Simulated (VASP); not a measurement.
# Al(110): what the settings do to the work function, part 3 of 5

How far does the level below the vacuum of Al(110) depend on the numerical settings, and how far on the functional?

VASP 6.6.1, plane waves and PAW; the level of theory is named at each step.

So far, highest filled level below the vacuum (eV): step 2 (the base run) 4.04; step 3 (another mesh, mesh points along a 3, k-mesh 3×3×1) 4.03.

### Step 7. Another vacuum, vacuum width 5

Level of this step: PBEsol; plane waves and PAW (Al) (VASP).

Too little vacuum lets the faces of neighbouring images overlap, and too much only costs plane waves.

The input, INCAR:

```
SYSTEM = Al
PREC = Normal
ENCUT = 350
EDIFF = 1E-06
NELM = 120
ISMEAR = 1
SIGMA = 0.1
LREAL = .FALSE.
ALGO = Normal
GGA = PS
NBANDS = 17
LORBIT = 11
LWAVE = .FALSE.
LCHARG = .FALSE.
KPAR = 4
IDIPOL = 3
LDIPOL = .TRUE.
DIPOL = 0.5 0.5 0.5
LVHAR = .TRUE.
LVACPOTAV = .TRUE.
```

The input, POSCAR:

```
Al
1.0
    4.0500000000      0.0000000000      0.0000000000
    0.0000000000      2.8637824638      0.0000000000
    0.0000000000      0.0000000000     13.5913473914
Al
7
Direct
    0.0000000000      0.0000000000      0.1839405563
    0.5000000000      0.5000000000      0.2892937042
    0.0000000000      0.0000000000      0.3946468521
    0.5000000000      0.5000000000      0.5000000000
    0.0000000000      0.0000000000      0.6053531479
    0.5000000000      0.5000000000      0.7107062958
    0.0000000000      0.0000000000      0.8160594437
```

The input, KPOINTS:

```
Automatic mesh
0
Gamma
6 9 1
0 0 0
```

Potentials, in the order of the species: Al (PBE family, release 64).

Run with:

```sh
$ mpirun -np 4 vasp_std
```

The log of the run:

```text
[... set-up lines as in an earlier step ...]
 entering main loop
       N       E                     dE             d eps       ncg     rms          rms(c)
DAV:   1     0.174799591497E+02    0.17480E+02   -0.55282E+03   680   0.675E+02
DAV:   2    -0.262202756763E+02   -0.43700E+02   -0.42210E+02   882   0.105E+02
DAV:   3    -0.280136831023E+02   -0.17934E+01   -0.17605E+01   935   0.206E+01
DAV:   4    -0.280525521574E+02   -0.38869E-01   -0.38846E-01   975   0.365E+00
DAV:   5    -0.280537088332E+02   -0.11567E-02   -0.11566E-02  1042   0.556E-01    0.405E+00
DAV:   6    -0.270066478333E+02    0.10471E+01   -0.44374E+00   822   0.766E+00    0.226E+00
DAV:   7    -0.268775284313E+02    0.12912E+00   -0.54460E-01   821   0.382E+00    0.138E+00
DAV:   8    -0.268194505373E+02    0.58078E-01   -0.28298E-01   790   0.179E+00    0.390E-01
DAV:   9    -0.268180086493E+02    0.14419E-02   -0.21893E-02   786   0.644E-01    0.241E-01
DAV:  10    -0.268181641571E+02   -0.15551E-03   -0.17966E-03   850   0.210E-01    0.146E-01
DAV:  11    -0.268190579423E+02   -0.89379E-03   -0.14233E-03   749   0.140E-01    0.438E-02
DAV:  12    -0.268194625286E+02   -0.40459E-03   -0.38906E-04   776   0.769E-02    0.215E-02
DAV:  13    -0.268194919047E+02   -0.29376E-04   -0.10775E-04   830   0.367E-02    0.114E-02
DAV:  14    -0.268195581346E+02   -0.66230E-04   -0.15414E-04   713   0.388E-02    0.522E-03
DAV:  15    -0.268195596910E+02   -0.15563E-05   -0.48386E-06   849   0.980E-03    0.145E-03
DAV:  16    -0.268195598704E+02   -0.17940E-06   -0.60975E-07   553   0.367E-03
 -----------------------------------------------------------------------------
|                                                                             |
|           W    W    AA    RRRRR   N    N  II  N    N   GGGG   !!!           |
|           W    W   A  A   R    R  NN   N  II  NN   N  G    G  !!!           |
|           W    W  A    A  R    R  N N  N  II  N N  N  G       !!!           |
|           W WW W  AAAAAA  RRRRR   N  N N  II  N  N N  G  GGG   !            |
|           WW  WW  A    A  R   R   N   NN  II  N   NN  G    G                |
|           W    W  A    A  R    R  N    N  II  N    N   GGGG   !!!           |
|                                                                             |
|     The minimum charge density times volume of the cell along the axis      |
|     of the dipole correction is larger 1E-1, which could mean that your     |
|     workfunction is not accurate as there is no field free region in        |
|     your cell. Please consider either increasing the size of your cell      |
|     along the dipole correction (vacuum dimension) or perhaps               |
|     increasing the precision of your calculation.                           |
|                                                                             |
 -----------------------------------------------------------------------------

 [... a notice as in an earlier step ...]

   1 F= -.26819560E+02 E0= -.26818575E+02  d E =-.295336E-02
 -----------------------------------------------------------------------------
|                                                                             |
|           W    W    AA    RRRRR   N    N  II  N    N   GGGG   !!!           |
|           W    W   A  A   R    R  NN   N  II  NN   N  G    G  !!!           |
|           W    W  A    A  R    R  N N  N  II  N N  N  G       !!!           |
|           W WW W  AAAAAA  RRRRR   N  N N  II  N  N N  G  GGG   !            |
|           WW  WW  A    A  R   R   N   NN  II  N   NN  G    G                |
|           W    W  A    A  R    R  N    N  II  N    N   GGGG   !!!           |
|                                                                             |
|     The minimum charge density times volume of the cell along the axis      |
|     of the dipole correction is larger 1E-1, which could mean that your     |
|     workfunction is not accurate as there is no field free region in        |
|     your cell. Please consider either increasing the size of your cell      |
|     along the dipole correction (vacuum dimension) or perhaps               |
|     increasing the precision of your calculation.                           |
|                                                                             |
 -----------------------------------------------------------------------------

 [... a notice as in an earlier step ...]
```

Wall time 8 s (4 MPI ranks of Intel Xeon Platinum 8488C (Sapphire Rapids), shared host); peak memory 0.59 GiB.

Parts of OUTCAR (step 7):

```text
   ENCUT  =  350.0 eV  25.72 Ry    5.07 a.u.   6.18  4.37 20.73*2*pi/ulx,y,z

   NELECT =      21.0000    total number of electrons

 dipolmoment           0.000000      0.000000      0.000000 electrons x Angstroem

 E-fermi :   4.8065

 k-point     1 :       0.0000    0.0000    0.0000
  band No.  band energies     occupation
    ...
      8       3.1623      2.00000
      9       3.6135      2.00000
     10       4.6032      2.01432
     11       4.6153      2.02099
     12       4.6188      2.02327
     13       6.2592     -0.00000
     14       6.5152     -0.00000
     15       7.9160      0.00000
     16       8.7142      0.00000
     17       8.7777      0.00000

  Total       -2.6371064     -2.6705949     -2.6161371     -0.0000000      0.0000000      0.0000000
  in kB      -26.8028316    -27.1431989    -26.5897046     -0.0000000      0.0000000      0.0000000
  external PRESSURE =     -26.8452450 kB  Pullay stress =       0.0000000 kB

 POSITION                                       TOTAL-FORCE (eV/Angst)
 -----------------------------------------------------------------------------------
      0.00000      0.00000      2.50000        -0.000000      0.000000      0.391008
      2.02500      1.43189      3.93189         0.000000     -0.000000     -0.201024
      0.00000      0.00000      5.36378        -0.000000      0.000000      0.035816
      2.02500      1.43189      6.79567        -0.000000     -0.000000      0.000000
      0.00000      0.00000      8.22756        -0.000000     -0.000000     -0.035816
      2.02500      1.43189      9.65946         0.000000     -0.000000      0.201024
      0.00000      0.00000     11.09135        -0.000000     -0.000000     -0.391008
 -----------------------------------------------------------------------------------
    total drift:                                0.000000     -0.000000      0.000000

  FREE ENERGIE OF THE ION-ELECTRON SYSTEM (eV)
  ---------------------------------------------------
  free  energy   TOTEN  =       -26.8195598704 eV

  energy  without entropy=      -26.8166065068  energy(sigma->0) =      -26.81857542

[... 3 parts as in an earlier step ...]

[... 13 further parts left out ...]
```

Numbers from this step:

* electronic cycles: 16
* free energy (TOTEN): -26.82 eV
* energy at zero smearing: -26.82 eV
* Fermi energy: 4.806 eV

Force by atom:

```csv
atom,x (eV/Å),y (eV/Å),z (eV/Å),size
Al1,0.000,0.000,0.391,0.391
Al2,0.000,0.000,-0.201,0.201
Al3,0.000,0.000,0.036,0.036
Al4,0.000,0.000,0.000,0.000
Al5,0.000,0.000,-0.036,0.036
Al6,0.000,0.000,0.201,0.201
Al7,0.000,0.000,-0.391,0.391
```

The program found no flat vacuum in this gap and printed no vacuum level, so no level below the vacuum can be given.

### Step 8. Another vacuum, vacuum width 8

INCAR is that of step 7.

The input, POSCAR:

```
Al
1.0
    4.0500000000      0.0000000000      0.0000000000
    0.0000000000      2.8637824638      0.0000000000
    0.0000000000      0.0000000000     16.5913473914
Al
7
Direct
    0.0000000000      0.0000000000      0.2410895213
    0.5000000000      0.5000000000      0.3273930142
    0.0000000000      0.0000000000      0.4136965071
    0.5000000000      0.5000000000      0.5000000000
    0.0000000000      0.0000000000      0.5863034929
    0.5000000000      0.5000000000      0.6726069858
    0.0000000000      0.0000000000      0.7589104787
```

KPOINTS is that of step 7.

Run with:

```sh
$ mpirun -np 4 vasp_std
```

The log of the run:

```text
[... set-up lines as in an earlier step ...]
 entering main loop
       N       E                     dE             d eps       ncg     rms          rms(c)
DAV:   1     0.269441084793E+02    0.26944E+02   -0.55346E+03   680   0.664E+02
DAV:   2    -0.257649899488E+02   -0.52709E+02   -0.51270E+02   891   0.112E+02
DAV:   3    -0.280677241699E+02   -0.23027E+01   -0.22581E+01   970   0.235E+01
DAV:   4    -0.281298482144E+02   -0.62124E-01   -0.62101E-01  1015   0.463E+00
[...]
DAV:  15    -0.268571077245E+02   -0.93563E-06   -0.13675E-05   828   0.231E-02    0.512E-03
DAV:  16    -0.268571057354E+02    0.19892E-05   -0.44202E-06   715   0.115E-02    0.250E-03
DAV:  17    -0.268571052782E+02    0.45715E-06   -0.20703E-06   635   0.793E-03
 [... a notice as in an earlier step ...]

   1 F= -.26857105E+02 E0= -.26855784E+02  d E =-.396412E-02
 [... a notice as in an earlier step ...]
```

It took 12 s on 4 MPI ranks; peak memory 0.64 GiB; 45 s of CPU time.

From OUTCAR (step 8):

```text
  Total       -2.5540784     -2.8629056     -2.5232334      0.0000000      0.0000000      0.0000000
  in kB      -21.2651328    -23.8364131    -21.0083188      0.0000000      0.0000000      0.0000000
  external PRESSURE =     -22.0366215 kB  Pullay stress =       0.0000000 kB

 POSITION                                       TOTAL-FORCE (eV/Angst)
 -----------------------------------------------------------------------------------
      0.00000      0.00000      4.00000         0.000000     -0.000000      0.453078
      2.02500      1.43189      5.43189         0.000000     -0.000000     -0.222912
      0.00000      0.00000      6.86378         0.000000     -0.000000     -0.021539
      2.02500      1.43189      8.29567         0.000000     -0.000000      0.000000
      0.00000      0.00000      9.72756         0.000000      0.000000      0.021539
      2.02500      1.43189     11.15946         0.000000     -0.000000      0.222912
      0.00000      0.00000     12.59135         0.000000     -0.000000     -0.453078
 -----------------------------------------------------------------------------------
    total drift:                               -0.000000     -0.000000      0.000000

  FREE ENERGIE OF THE ION-ELECTRON SYSTEM (eV)
  ---------------------------------------------------
  free  energy   TOTEN  =       -26.8571052782 eV

  energy  without entropy=      -26.8531411545  energy(sigma->0) =      -26.85578390

[... 1 part as in an earlier step ...]

[... 2 further parts left out ...]
[key lines of the parts left out:]
E-fermi :   3.2299
```

The program found no flat vacuum in this gap and printed no vacuum level, so no level below the vacuum can be given.

### Step 9. Another vacuum, vacuum width 24

INCAR is that of step 8.

The input, POSCAR:

```
Al
1.0
    4.0500000000      0.0000000000      0.0000000000
    0.0000000000      2.8637824638      0.0000000000
    0.0000000000      0.0000000000     32.5913473914
Al
7
Direct
    0.0000000000      0.0000000000      0.3681958851
    0.5000000000      0.5000000000      0.4121305901
    0.0000000000      0.0000000000      0.4560652950
    0.5000000000      0.5000000000      0.5000000000
    0.0000000000      0.0000000000      0.5439347050
    0.5000000000      0.5000000000      0.5878694099
    0.0000000000      0.0000000000      0.6318041149
```

KPOINTS is that of step 8.

Run with:

```sh
$ mpirun -np 4 vasp_std
```

The log of the run:

```text
[... set-up lines as in an earlier step ...]
 entering main loop
       N       E                     dE             d eps       ncg     rms          rms(c)
DAV:   1     0.599977708701E+02    0.59998E+02   -0.51392E+03   680   0.609E+02
DAV:   2    -0.246882443511E+02   -0.84686E+02   -0.81851E+02   960   0.126E+02
DAV:   3    -0.280007497286E+02   -0.33125E+01   -0.32477E+01   877   0.280E+01
DAV:   4    -0.281310174665E+02   -0.13027E+00   -0.13016E+00  1174   0.657E+00
[...]
DAV:  21    -0.268623605596E+02   -0.52571E-05   -0.26420E-07   635   0.231E-03    0.310E-04
DAV:  22    -0.268623638227E+02   -0.32631E-05   -0.99539E-08   550   0.128E-03    0.199E-04
DAV:  23    -0.268623645654E+02   -0.74276E-06   -0.19504E-08   539   0.809E-04
 [... a notice as in an earlier step ...]

   1 F= -.26862365E+02 E0= -.26861056E+02  d E =-.392610E-02
```

Run time: 26 s. Hardware: 4 MPI ranks; peak memory 0.87 GiB; 99 s of CPU time.

From OUTCAR (step 9):

```text
  Total       -2.5720749     -2.8735082     -2.5423081     -0.0000000      0.0000000      0.0000000
  in kB      -10.9017652    -12.1793932    -10.7755987     -0.0000000      0.0000000      0.0000000
  external PRESSURE =     -11.2855857 kB  Pullay stress =       0.0000000 kB

 POSITION                                       TOTAL-FORCE (eV/Angst)
 -----------------------------------------------------------------------------------
      0.00000      0.00000     12.00000         0.000000      0.000000      0.447705
      2.02500      1.43189     13.43189         0.000000      0.000000     -0.223749
      0.00000      0.00000     14.86378         0.000000      0.000000     -0.021855
      2.02500      1.43189     16.29567         0.000000      0.000000      0.000000
      0.00000      0.00000     17.72756         0.000000      0.000000      0.021855
      2.02500      1.43189     19.15946         0.000000      0.000000      0.223749
      0.00000      0.00000     20.59135         0.000000      0.000000     -0.447705
 -----------------------------------------------------------------------------------
    total drift:                               -0.000000     -0.000000     -0.000000

  FREE ENERGIE OF THE ION-ELECTRON SYSTEM (eV)
  ---------------------------------------------------
  free  energy   TOTEN  =       -26.8623645654 eV

  energy  without entropy=      -26.8584384643  energy(sigma->0) =      -26.86105587

[... 1 part as in an earlier step ...]

[... 2 further parts left out ...]
[key lines of the parts left out:]
E-fermi :  -0.3428
```

Against the base run its depth below the vacuum changes by -0.00 eV and the energy by -0.0 meV an atom.

### Step 10. Comparing the runs

Times are for 4 MPI ranks of Intel Xeon Platinum 8488C (Sapphire Rapids), shared host. The runs compared:

```csv
no.,vacuum width,electronic cycles,free energy (TOTEN) (eV),pressure (GPa),time,memory (GiB)
1,5,16,-26.82,-2.685,8 s,0.59
2,8,17,-26.86,-2.204,12 s,0.64
3,24,23,-26.86,-1.129,26 s,0.87
```

### Step 11. A lower cutoff, ENCUT 210

A lower cutoff is cheaper, and the test is whether a potential difference survives it better than the total energy.

Edit INCAR of step 9 so:

```diff
@@ -2,3 +2,3 @@
 PREC = Normal
-ENCUT = 350
+ENCUT = 210
 EDIFF = 1E-06
```

The input, POSCAR:

```
Al
1.0
    4.0500000000      0.0000000000      0.0000000000
    0.0000000000      2.8637824638      0.0000000000
    0.0000000000      0.0000000000     26.5913473914
Al
7
Direct
    0.0000000000      0.0000000000      0.3384559597
    0.5000000000      0.5000000000      0.3923039731
    0.0000000000      0.0000000000      0.4461519866
    0.5000000000      0.5000000000      0.5000000000
    0.0000000000      0.0000000000      0.5538480134
    0.5000000000      0.5000000000      0.6076960269
    0.0000000000      0.0000000000      0.6615440403
```

KPOINTS is that of step 9.

Run with:

```sh
$ mpirun -np 4 vasp_std
```

The log of the run:

```text
[... set-up lines as in an earlier step ...]
 entering main loop
       N       E                     dE             d eps       ncg     rms          rms(c)
DAV:   1     0.335045386432E+02    0.33505E+02   -0.42030E+03   680   0.422E+02
DAV:   2    -0.256569243330E+02   -0.59161E+02   -0.57178E+02   946   0.107E+02
DAV:   3    -0.279731167969E+02   -0.23162E+01   -0.22453E+01   883   0.218E+01
DAV:   4    -0.280426514365E+02   -0.69535E-01   -0.69497E-01  1139   0.435E+00
[...]
DAV:  21    -0.267795499624E+02   -0.58366E-05   -0.17990E-07   593   0.143E-03    0.261E-04
DAV:  22    -0.267795559339E+02   -0.59715E-05   -0.28517E-07   602   0.140E-03    0.373E-04
DAV:  23    -0.267795562736E+02   -0.33967E-06   -0.14745E-08   538   0.665E-04
 [... a notice as in an earlier step ...]

   1 F= -.26779556E+02 E0= -.26778250E+02  d E =-.391923E-02
```

The job ended after 9.4 s (4 MPI ranks; peak memory 0.55 GiB; 35 s of CPU time).

OUTCAR, selected parts (step 11):

```text
  Total       -2.5021987     -2.7685639     -2.4718974      0.0000000      0.0000000      0.0000000
  in kB      -12.9986123    -14.3823464    -12.8412008      0.0000000      0.0000000      0.0000000
  external PRESSURE =     -13.4073865 kB  Pullay stress =       0.0000000 kB

 POSITION                                       TOTAL-FORCE (eV/Angst)
 -----------------------------------------------------------------------------------
      0.00000      0.00000      9.00000         0.000000      0.000000      0.432991
      2.02500      1.43189     10.43189        -0.000000      0.000000     -0.230037
      0.00000      0.00000     11.86378        -0.000000      0.000000     -0.018098
      2.02500      1.43189     13.29567        -0.000000      0.000000      0.000000
      0.00000      0.00000     14.72756        -0.000000      0.000000      0.018098
      2.02500      1.43189     16.15946        -0.000000      0.000000      0.230037
      0.00000      0.00000     17.59135         0.000000      0.000000     -0.432991
 -----------------------------------------------------------------------------------
    total drift:                               -0.000000      0.000000      0.000000

  FREE ENERGIE OF THE ION-ELECTRON SYSTEM (eV)
  ---------------------------------------------------
  free  energy   TOTEN  =       -26.7795562736 eV

  energy  without entropy=      -26.7756370461  energy(sigma->0) =      -26.77824986

[... 1 part as in an earlier step ...]

[... 2 further parts left out ...]
[key lines of the parts left out:]
E-fermi :   0.4964
```

This step gave:

```yaml
free_energy_toten: -26.78 eV
energy_at_zero_smearing: -26.78 eV
fermi_energy: 0.4964 eV
vacuum_levels: 4.533, 4.533 eV
work_functions_of_the_upper_and_lower_face: 4.037, 4.037 eV
highest_filled_level_below_the_vacuum: 4.037 eV
```

Against the base run its depth below the vacuum changes by -0.00 eV and the energy by +11.8 meV an atom.

[end of part 3 of 5]

[Lines on the potential files, build, host, timing and source positions are cut from VASP's logs without a mark.]

[Logs are printed without paths, hosts, clocks, repeated set-up lines and the standing remarks that a program may print on its own settings, such as how far it seeks lower states.]

[Hosts, paths, dates, database ids (printed as entryN), source tags and the programs' standing remarks are cut or masked in the printed files.]

[Runs that stopped without an error message from VASP are left out.]

[In band tables of VASP the shares of atoms and orbitals are scaled to a sum of 1 inside the atoms' spheres.]
